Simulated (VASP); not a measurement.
OSZICAR of a VASP run on Ge:

File OSZICAR:
```
...
       N       E                     dE             d eps       ncg     rms          rms(c)
DAV:   1    -0.332241690119E+02    0.32693E-02   -0.27262E+00  2476   0.632E+00    0.125E-01
DAV:   2    -0.332288610583E+02   -0.46920E-02   -0.49585E-02  2717   0.133E+00    0.489E-02
DAV:   3    -0.332293859418E+02   -0.52488E-03   -0.60178E-03  2475   0.973E-01    0.388E-02
DAV:   4    -0.332294205410E+02   -0.34599E-04   -0.60055E-04  2632   0.418E-01    0.251E-02
DAV:   5    -0.332294724199E+02   -0.51879E-04   -0.50829E-04  3014   0.148E-01    0.109E-02
DAV:   6    -0.332294788977E+02   -0.64778E-05   -0.64675E-05  1630   0.108E-01
   3 F= -.33229479E+02 E0= -.33229448E+02  d E =-.594980E-02
       N       E                     dE             d eps       ncg     rms          rms(c)
DAV:   1    -0.332294103325E+02    0.62087E-04   -0.65145E-02  2476   0.969E-01    0.198E-02
DAV:   2    -0.332295240225E+02   -0.11369E-03   -0.12039E-03  2709   0.221E-01    0.727E-03
DAV:   3    -0.332295382852E+02   -0.14263E-04   -0.14600E-04  1988   0.147E-01    0.563E-03
DAV:   4    -0.332295402558E+02   -0.19705E-05   -0.19638E-05  1339   0.666E-02
   4 F= -.33229540E+02 E0= -.33229471E+02  d E =-.601116E-02
       N       E                     dE             d eps       ncg     rms          rms(c)
DAV:   1    -0.332295147734E+02    0.23512E-04   -0.98238E-03  2470   0.378E-01    0.856E-03
DAV:   2    -0.332295333895E+02   -0.18616E-04   -0.19769E-04  2637   0.908E-02    0.274E-03
DAV:   3    -0.332295345475E+02   -0.11580E-05   -0.14852E-05  1380   0.452E-02    0.180E-03
DAV:   4    -0.332295346486E+02   -0.10116E-06   -0.16830E-06  1159   0.271E-02
   5 F= -.33229535E+02 E0= -.33229482E+02  d E =-.600555E-02
       N       E                     dE             d eps       ncg     rms          rms(c)
DAV:   1    -0.332295365003E+02   -0.19528E-05   -0.24536E-03  2473   0.188E-01    0.402E-03
DAV:   2    -0.332295406081E+02   -0.41079E-05   -0.42982E-05  1881   0.393E-02    0.145E-03
DAV:   3    -0.332295413289E+02   -0.72076E-06   -0.59776E-06  1150   0.272E-02    0.977E-04
DAV:   4    -0.332295414591E+02   -0.13016E-06   -0.89427E-07  1129   0.135E-02
   6 F= -.33229541E+02 E0= -.33229481E+02  d E =-.601236E-02
       N       E                     dE             d eps       ncg     rms          rms(c)
DAV:   1    -0.332297735653E+02   -0.23224E-03   -0.32130E-01  2462   0.252E+00    0.383E-02
DAV:   2    -0.332303588438E+02   -0.58528E-03   -0.59854E-03  2876   0.429E-01    0.174E-02
DAV:   3    -0.332303721884E+02   -0.13345E-04   -0.16425E-04  2514   0.145E-01    0.962E-03
DAV:   4    -0.332303750785E+02   -0.28901E-05   -0.26920E-05  1538   0.137E-01
   7 F= -.33230375E+02 E0= -.33230340E+02  d E =-.833619E-03
       N       E                     dE             d eps       ncg     rms          rms(c)
DAV:   1    -0.332304926908E+02   -0.12050E-03   -0.21863E-02  2474   0.663E-01    0.935E-03
DAV:   2    -0.332305382416E+02   -0.45551E-04   -0.46491E-04  2999   0.119E-01    0.535E-03
DAV:   3    -0.332305393094E+02   -0.10678E-05   -0.12940E-05  1341   0.423E-02    0.333E-03
DAV:   4    -0.332305396594E+02   -0.35003E-06   -0.23658E-06  1162   0.284E-02
   8 F= -.33230540E+02 E0= -.33230511E+02  d E =-.998200E-03
       N       E                     dE             d eps       ncg     rms          rms(c)
DAV:   1    -0.332306370439E+02   -0.97735E-04   -0.85473E-02  2465   0.130E+00    0.192E-02
DAV:   2    -0.332307933177E+02   -0.15627E-03   -0.15987E-03  2892   0.221E-01    0.911E-03
DAV:   3    -0.332307968147E+02   -0.34970E-05   -0.42352E-05  1998   0.749E-02    0.522E-03
DAV:   4    -0.332307976558E+02   -0.84105E-06   -0.70624E-06  1159   0.718E-02
   9 F= -.33230798E+02 E0= -.33230781E+02  d E =-.125620E-02
       N       E                     dE             d eps       ncg     rms          rms(c)
DAV:   1    -0.332304012956E+02    0.39552E-03   -0.34134E-01  2465   0.260E+00    0.388E-02
DAV:   2    -0.332310278363E+02   -0.62654E-03   -0.64011E-03  2881   0.440E-01    0.181E-02
DAV:   3    -0.332310426806E+02   -0.14844E-04   -0.18088E-04  2599   0.145E-01    0.104E-02
DAV:   4    -0.332310457740E+02   -0.30934E-05   -0.27532E-05  1579   0.125E-01
  10 F= -.33231046E+02 E0= -.33231053E+02  d E =-.150431E-02
       N       E                     dE             d eps       ncg     rms          rms(c)
DAV:   1    -0.332308432503E+02    0.19943E-03   -0.67654E-02  2473   0.116E+00    0.190E-02
DAV:   2    -0.332309741023E+02   -0.13085E-03   -0.13323E-03  2798   0.217E-01    0.754E-03
DAV:   3    -0.332309783291E+02   -0.42268E-05   -0.44971E-05  2079   0.882E-02    0.425E-03
DAV:   4    -0.332309794825E+02   -0.11535E-05   -0.95678E-06  1159   0.827E-02
  11 F= -.33230979E+02 E0= -.33230976E+02  d E =-.143802E-02
       N       E                     dE             d eps       ncg     rms          rms(c)
DAV:   1    -0.332309802355E+02   -0.19065E-05   -0.27927E-02  2468   0.741E-01    0.119E-02
DAV:   2    -0.332310308857E+02   -0.50650E-04   -0.52180E-04  2806   0.138E-01    0.518E-03
DAV:   3    -0.332310320843E+02   -0.11986E-05   -0.16341E-05  1167   0.608E-02    0.260E-03
DAV:   4    -0.332310323594E+02   -0.27511E-06   -0.34602E-06  1123   0.464E-02
  12 F= -.33231032E+02 E0= -.33231036E+02  d E =-.149090E-02
       N       E                     dE             d eps       ncg     rms          rms(c)
DAV:   1    -0.332309727846E+02    0.59300E-04   -0.55995E-01  2462   0.353E+00    0.471E-02
DAV:   2    -0.332319196901E+02   -0.94691E-03   -0.96744E-03  2918   0.567E-01    0.223E-02
DAV:   3    -0.332319404330E+02   -0.20743E-04   -0.24436E-04  2658   0.198E-01    0.139E-02
DAV:   4    -0.332319454489E+02   -0.50158E-05   -0.39573E-05  1780   0.191E-01
  13 F= -.33231945E+02 E0= -.33231933E+02  d E =-.913089E-03
       N       E                     dE             d eps       ncg     rms          rms(c)
DAV:   1    -0.332320431224E+02   -0.10269E-03   -0.15408E-02  2489   0.593E-01    0.715E-03
DAV:   2    -0.332320783961E+02   -0.35274E-04   -0.35968E-04  2934   0.120E-01    0.481E-03
DAV:   3    -0.332320788036E+02   -0.40753E-06   -0.86280E-06  1141   0.661E-02    0.305E-03
DAV:   4    -0.332320793555E+02   -0.55185E-06   -0.29780E-06  1144   0.203E-02
  14 F= -.33232079E+02 E0= -.33232063E+02  d E =-.104700E-02
       N       E                     dE             d eps       ncg     rms          rms(c)
DAV:   1    -0.332322167584E+02   -0.13795E-03   -0.59601E-02  2470   0.115E+00    0.150E-02
DAV:   2    -0.332323176368E+02   -0.10088E-03   -0.10375E-03  2929   0.188E-01    0.735E-03
DAV:   3    -0.332323198773E+02   -0.22404E-05   -0.26097E-05  1578   0.753E-02    0.456E-03
DAV:   4    -0.332323206900E+02   -0.81268E-06   -0.48106E-06  1147   0.662E-02
  15 F= -.33232321E+02 E0= -.33232299E+02  d E =-.128833E-02
       N       E                     dE             d eps       ncg     rms          rms(c)
DAV:   1    -0.332323129084E+02    0.69689E-05   -0.23810E-01  2470   0.230E+00    0.302E-02
DAV:   2    -0.332327167385E+02   -0.40383E-03   -0.41317E-03  2921   0.368E-01    0.145E-02
DAV:   3    -0.332327250278E+02   -0.82894E-05   -0.95443E-05  2540   0.121E-01    0.916E-03
DAV:   4    -0.332327277002E+02   -0.26723E-05   -0.16157E-05  1215   0.119E-01
  16 F= -.33232728E+02 E0= -.33232694E+02  d E =-.169534E-02
       N       E                     dE             d eps       ncg     rms          rms(c)
DAV:   1    -0.332315257153E+02    0.11993E-02   -0.95121E-01  2462   0.461E+00    0.609E-02
DAV:   2    -0.332331534469E+02   -0.16277E-02   -0.16601E-02  2939   0.745E-01    0.292E-02
DAV:   3    -0.332331844576E+02   -0.31011E-04   -0.38036E-04  2711   0.253E-01    0.183E-02
DAV:   4    -0.332331929908E+02   -0.85332E-05   -0.65438E-05  2059   0.233E-01
  17 F= -.33233193E+02 E0= -.33233131E+02  d E =-.216063E-02
       N       E                     dE             d eps       ncg     rms          rms(c)
DAV:   1    -0.332323536624E+02    0.83080E-03   -0.34286E-01  2459   0.277E+00    0.394E-02
DAV:   2    -0.332329542216E+02   -0.60056E-03   -0.61356E-03  2942   0.432E-01    0.164E-02
DAV:   3    -0.332329695945E+02   -0.15373E-04   -0.16090E-04  2949   0.118E-01    0.104E-02
DAV:   4    -0.332329723216E+02   -0.27272E-05   -0.13618E-05  1342   0.133E-01
  18 F= -.33232972E+02 E0= -.33232927E+02  d E =-.193996E-02
       N       E                     dE             d eps       ncg     rms          rms(c)
DAV:   1    -0.332329165930E+02    0.53002E-04   -0.12625E-01  2462   0.167E+00    0.231E-02
DAV:   2    -0.332331262801E+02   -0.20969E-03   -0.21592E-03  2920   0.266E-01    0.103E-02
DAV:   3    -0.332331311120E+02   -0.48319E-05   -0.54589E-05  2248   0.947E-02    0.629E-03
DAV:   4    -0.332331323709E+02   -0.12589E-05   -0.98683E-06  1135   0.108E-01
  19 F= -.33233132E+02 E0= -.33233077E+02  d E =-.210001E-02
       N       E                     dE             d eps       ncg     rms          rms(c)
DAV:   1    -0.332320981976E+02    0.10329E-02   -0.88310E-01  2433   0.429E+00    0.621E-02
DAV:   2    -0.332336504426E+02   -0.15522E-02   -0.15750E-02  3022   0.740E-01    0.287E-02
DAV:   3    -0.332336941409E+02   -0.43698E-04   -0.48597E-04  2843   0.172E-01    0.183E-02
DAV:   4    -0.332336979597E+02   -0.38189E-05   -0.32629E-05  1838   0.197E-01
  20 F= -.33233698E+02 E0= -.33233649E+02  d E =-.565589E-03
```

### Question
Which electronic solver shows in the log?

### Answer
It is blocked Davidson (ALGO = Normal, or the opening steps of other solvers). The INCAR had ALGO = Normal.

### Question
Can the final energy be trusted as converged?

### Answer
Self-consistency was reached. It stopped with EDIFF = 1E-5, NELM = 100, NSW = 50 and EDIFFG = -0.03 after 20 ionic steps (PBE GGA, plane waves, VASP's PBE PAW potentials (set 64)).

The cell is a thin slab with vacuum, built from Ge (diamond): (100) face. Its 1×1 surface cell has one atom per layer, so the surface can't form the dimers of the real Ge(100) surface, and the energy is that of the unreconstructed face.
